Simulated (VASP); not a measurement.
Crystal: MoBr3.

```
Mo Br
1.0
     7.65537    0.00000    0.00000
    -3.82769    6.62975    0.00000
     0.00000    0.00000    5.28100
Mo Br
2 6
Direct
  0.00000 0.00000 0.00000
  0.00000 0.00000 0.50000
  0.29484 0.00000 0.25000
  0.70516 0.00000 0.75000
  0.00000 0.29484 0.25000
  0.29484 0.29484 0.75000
  0.00000 0.70516 0.75000
  0.70516 0.70516 0.25000
```

The cell was built by a generator and needn't be a form met in nature.

- Program: VASP 6.6.1
- Task: relaxation of cell and atoms
- Functional: PBE
- Potentials or basis: VASP PAW PBE potentials, release 64 (Mo_sv, Br)
- Cutoff: 520 eV
- k mesh: 6 × 6 × 6
- Occupations: gaussian, width 0.1 eV
- Spin: no spin polarisation

At the start: pressure 0.3 GPa; volume 33.50 Å³/atom.

Where does the relaxation end?

Over 19 steps the energy falls by 2.4 meV/atom and the volume is 35.63 Å³/atom (+6.3 %); space group P6_3/mcm (No. 193, to 0.05 Å).

Step by step:
```
step  energy change (eV)  largest force (eV/Å)  pressure (GPa)  volume (Å³)
   1              0.0000                0.0422            0.31       268.03
   2             -0.0115                0.0977           -0.15       270.58
   3             -0.0121                0.1146           -0.28       271.34
   4             -0.0146                0.0349            0.18       270.09
   5             -0.0153                0.0132            0.03       270.48
   6             -0.0154                0.0137            0.02       270.72
   7             -0.0157                0.0160           -0.01       271.45
   8             -0.0160                0.0211           -0.07       272.90
   9             -0.0160                0.0193           -0.06       272.96
  10             -0.0162                0.0133           -0.03       273.13
  11             -0.0165                0.0012            0.01       273.48
  12             -0.0168                0.0205            0.09       274.18
  13             -0.0168                0.0318            0.13       274.50
  14             -0.0169                0.0311            0.13       274.70
  15             -0.0172                0.0313            0.13       275.28
  16             -0.0177                0.0320            0.13       276.45
  17             -0.0184                0.0347            0.14       278.79
  18             -0.0190                0.0400            0.17       283.51
  19             -0.0195                0.0082           -0.03       285.02
```

Final structure:
```xyz
8
Lattice="7.8340 0.0000 0.0000 -3.9170 6.7845 0.0000 0.0000 0.0000 5.3625" Properties=species:S:1:pos:R:3 pbc="T T T"
Mo    0.0000    0.0000    0.0000
Mo    0.0000    0.0000    2.6812
Br   -1.6740    6.7845    1.3406
Br    5.5910    0.0000    4.0219
Br   -1.1215    1.9425    1.3406
Br    1.1215    1.9425    4.0219
Br    5.0385    4.8420    4.0219
Br    2.7955    4.8420    1.3406
```

Time and hardware: the PBE cell relaxation behind this (8 atoms in its input) took 9.8 min of wall time on 4 MPI ranks of AMD EPYC 9R14 (Zen 4). Launch command: `mpirun -np 4 vasp_std > vasp.out`. The host was shared, so the time is rough.
